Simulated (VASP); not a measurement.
Output of a VASP run:

**OSZICAR**
```
...
DAV:   1    -0.230813372675E+02   -0.45784E-02   -0.87779E-01  1488   0.722E+00    0.582E-01
DAV:   2    -0.230811759657E+02    0.16130E-03   -0.35161E-02  1789   0.169E+00    0.337E-01
DAV:   3    -0.230793147899E+02    0.18612E-02   -0.12740E-03  2260   0.512E-01    0.814E-02
DAV:   4    -0.230792662423E+02    0.48548E-04   -0.56078E-04  1767   0.201E-01    0.210E-02
DAV:   5    -0.230792691602E+02   -0.29180E-05   -0.62009E-05  1614   0.796E-02    0.731E-03
DAV:   6    -0.230792684563E+02    0.70398E-06   -0.61904E-06  1733   0.301E-02    0.318E-03
DAV:   7    -0.230792685609E+02   -0.10459E-06   -0.35201E-07  1556   0.869E-03    0.131E-03
DAV:   8    -0.230792686071E+02   -0.46197E-07   -0.71984E-08  1087   0.276E-03
   2 F= -.23921144E+02 E0= -.23921144E+02  d E =-.277486E-02
       N       E                     dE             d eps       ncg     rms          rms(c)
DAV:   1    -0.230818796930E+02   -0.26111E-02   -0.86770E-01  1488   0.718E+00    0.578E-01
DAV:   2    -0.230817351114E+02    0.14458E-03   -0.34776E-02  1796   0.168E+00    0.335E-01
DAV:   3    -0.230798998722E+02    0.18352E-02   -0.12595E-03  2260   0.508E-01    0.808E-02
DAV:   4    -0.230798518014E+02    0.48071E-04   -0.55125E-04  1753   0.200E-01    0.208E-02
DAV:   5    -0.230798548016E+02   -0.30002E-05   -0.61265E-05  1600   0.800E-02    0.737E-03
DAV:   6    -0.230798540866E+02    0.71500E-06   -0.65260E-06  1726   0.330E-02    0.332E-03
DAV:   7    -0.230798541833E+02   -0.96712E-07   -0.39223E-07  1566   0.964E-03
   3 F= -.23921992E+02 E0= -.23921992E+02  d E =-.362298E-02
       N       E                     dE             d eps       ncg     rms          rms(c)
DAV:   1    -0.230798817934E+02   -0.27707E-04   -0.34648E-03  1488   0.454E-01    0.364E-02
DAV:   2    -0.230798815538E+02    0.23957E-06   -0.13899E-04  1796   0.107E-01    0.210E-02
DAV:   3    -0.230798744077E+02    0.71461E-05   -0.49461E-06  2227   0.327E-02    0.522E-03
DAV:   4    -0.230798742000E+02    0.20768E-06   -0.21372E-06  1836   0.129E-02    0.131E-03
DAV:   5    -0.230798742134E+02   -0.13382E-07   -0.21246E-07  1202   0.602E-03
   4 F= -.23921995E+02 E0= -.23921995E+02  d E =-.362652E-02
       N       E                     dE             d eps       ncg     rms          rms(c)
DAV:   1    -0.230801519574E+02   -0.27776E-03   -0.40498E-02  1488   0.156E+00    0.129E-01
DAV:   2    -0.230800759944E+02    0.75963E-04   -0.11105E-03  1740   0.328E-01    0.767E-02
DAV:   3    -0.230799845438E+02    0.91451E-04   -0.52696E-05  2166   0.102E-01    0.133E-02
DAV:   4    -0.230799832995E+02    0.12443E-05   -0.14107E-05  1619   0.317E-02    0.393E-03
DAV:   5    -0.230799833859E+02   -0.86403E-07   -0.65921E-07  1669   0.159E-02
   5 F= -.23922136E+02 E0= -.23922136E+02  d E =-.140412E-03
       N       E                     dE             d eps       ncg     rms          rms(c)
DAV:   1    -0.230805202374E+02   -0.53694E-03   -0.11452E-01  1488   0.263E+00    0.216E-01
DAV:   2    -0.230803052978E+02    0.21494E-03   -0.31404E-03  1747   0.550E-01    0.129E-01
DAV:   3    -0.230800467913E+02    0.25851E-03   -0.14951E-04  2181   0.172E-01    0.224E-02
DAV:   4    -0.230800432329E+02    0.35584E-05   -0.39962E-05  1619   0.537E-02    0.662E-03
DAV:   5    -0.230800435148E+02   -0.28189E-06   -0.18939E-06  1709   0.255E-02    0.249E-03
DAV:   6    -0.230800436064E+02   -0.91601E-07   -0.36596E-07  1474   0.966E-03
   6 F= -.23922248E+02 E0= -.23922248E+02  d E =-.253210E-03
```

### OUTCAR
```
------------------------ aborting loop because EDIFF is reached ----------------------------------------
 Edisp (eV)   -0.84220
  FORCE on cell =-STRESS in cart. coord.  units (eV):
  Direction    XX          YY          ZZ          XY          YZ          ZX
  --------------------------------------------------------------------------------------
  Total       3.11021     3.11021     3.12594     0.00000     0.00000     0.00000
  in kB      73.45483    73.45483    73.82633     0.00000     0.00000     0.00000
  external pressure =       73.58 kB  Pullay stress =        0.00 kB
  volume of cell :       67.84
      direct lattice vectors                 reciprocal lattice vectors
     4.645845311 -0.000000000  0.000000000     0.215246082  0.000000000  0.000000000
    -0.000000000  4.645845311  0.000000000     0.000000000  0.215246082  0.000000000
     0.000000000  0.000000000  3.143044821     0.000000000  0.000000000  0.318162819
 POSITION                                       TOTAL-FORCE (eV/Angst)
 -----------------------------------------------------------------------------------
      0.00000     -0.00000      3.14304        -0.000000      0.000000      0.000000
      2.32292      2.32292      1.57152        -0.000000      0.000000      0.000000
      1.40595      1.40595      3.14304         0.001535      0.001535      0.000000
      3.72888      0.91697      1.57152         0.001535     -0.001535     -0.000000
      0.91697      3.72888      1.57152        -0.001535      0.001535      0.000000
      3.23989      3.23989      0.00000        -0.001535     -0.001535     -0.000000
 -----------------------------------------------------------------------------------
    total drift:                                0.000000      0.000000      0.000000
  FREE ENERGIE OF THE ION-ELECTRON SYSTEM (eV)
  ---------------------------------------------------
  free  energy   TOTEN  =       -23.9222484286 eV

  energy  without entropy=      -23.9222484286  energy(sigma->0) =      -23.92224843

 reached required accuracy - stopping structural energy minimisation
```
(Selected blocks of OUTCAR.)

**POSCAR**
```
ZnF2
1
    4.6663986871     0.0000000000     0.0000000000
    0.0000000000     4.6663986871     0.0000000000
    0.0000000000     0.0000000000     3.1154184147
Zn F
2 4
Direct
  0.0000000000   0.0000000000   0.0000000000
  0.5000000000   0.5000000000   0.5000000000
  0.3034714450   0.3034714450   0.0000000000
  0.8034714450   0.1965285550   0.5000000000
  0.1965285550   0.8034714450   0.5000000000
  0.6965285550   0.6965285550   0.0000000000
```

Question: Reconstruct the remaining input files.

Answer: Several could match; the one computed here: the input of the run itself, PBE GGA with D3 dispersion (Becke-Johnson damping), plane waves, VASP's PBE PAW potentials (set 64).

### INCAR
```
SYSTEM = ZnF2
PREC = Accurate; ENCUT = 520; LREAL = F
LASPH = T
EDIFF = 1E-7; NELM = 100; ALGO = Normal
LMAXMIX = 4
ISMEAR = 0; SIGMA = 0.05
GGA = PE; IVDW = 12
IBRION = 2; NSW = 30; ISIF = 4
EDIFFG = -0.01
LWAVE = F; LCHARG = F
```

File KPOINTS:
```
Automatic mesh
0
Gamma
5 5 7
0 0 0
```

POTCAR, in this order: Zn F (PBE.64 set). Program: vasp_std.

The compound is ZnF2 in the rutile structure. This cell is one point of a volume scan, at 0.94 of the reference volume. Symmetry was kept, so distortions that lower it aren't found.
